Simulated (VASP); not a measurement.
Level of theory: AM05 GGA, VASP's PBE PAW potentials (set 64) (plane waves; VASP).

A VASP calculation is set up with these files.

KPOINTS:
```
k-points along high-symmetry lines
10
Line-mode
Reciprocal
  0.000000   0.000000   0.000000 ! GAMMA
  0.000000   0.500000   0.000000 ! M

  0.000000   0.500000   0.000000 ! M
 -0.333333   0.666667   0.000000 ! K

 -0.333333   0.666667   0.000000 ! K
  0.000000   0.000000   0.000000 ! GAMMA

  0.000000   0.000000   0.000000 ! GAMMA
  0.000000   0.000000   0.500000 ! A

  0.000000   0.000000   0.500000 ! A
  0.000000   0.500000   0.500000 ! L

  0.000000   0.500000   0.500000 ! L
 -0.333333   0.666667   0.500000 ! H

 -0.333333   0.666667   0.500000 ! H
  0.000000   0.000000   0.500000 ! A

  0.000000   0.500000   0.500000 ! L
  0.000000   0.500000   0.000000 ! M

 -0.333333   0.666667   0.500000 ! H
 -0.333333   0.666667   0.000000 ! K
```

INCAR:
```
EDIFF = 1E-7   ! SCF stop (eV)
LWAVE = .False.
ICHARG = 11   ! fixed density
SIGMA = 0.05
ISMEAR = 0   ! Gaussian
LORBIT = 11
LREAL = .False.   ! projection in real space or not
ALGO = Normal
LASPH = .True.   ! aspherical one-centre terms
GGA = AM
NELM = 100   ! most electronic steps
SYSTEM = AlB2
PREC = Accurate
ENCUT = 520   ! plane-wave cut-off (eV)
LCHARG = .False.
```

File POSCAR:
```
AlB2
1.0
  1.4984004751  -2.5953052937   0.0000000000
  1.4984004751   2.5953052937   0.0000000000
  0.0000000000   0.0000000000   3.2618331614
Al B
1 2
Cartesian
  0.0000000000   0.0000000000   0.0000000000
  1.4984004751   0.8651034948   1.6309165807
  1.4984004751  -0.8651034948   1.6309165807
```

POTCAR, in this order: Al B (PBE.64 set). Program: vasp_std. Read from the step before: CHGCAR.

Q: What will the output report for the number of irreducible k-points (NKPTS), largest plane-wave count, number of space-group operations, FFT grid (NGX, NGY, NGZ)?

A: 
* **number of irreducible k-points (NKPTS)**: 90
* **largest plane-wave count**: 708
* **number of space-group operations**: 24
* **FFT grid (NGX, NGY, NGZ)**: 24 × 24 × 24

The compound is AlB2 in the AlB2 type structure. It was relaxed first. The electron count is odd and the run is not spin-polarised, which forces a metal.
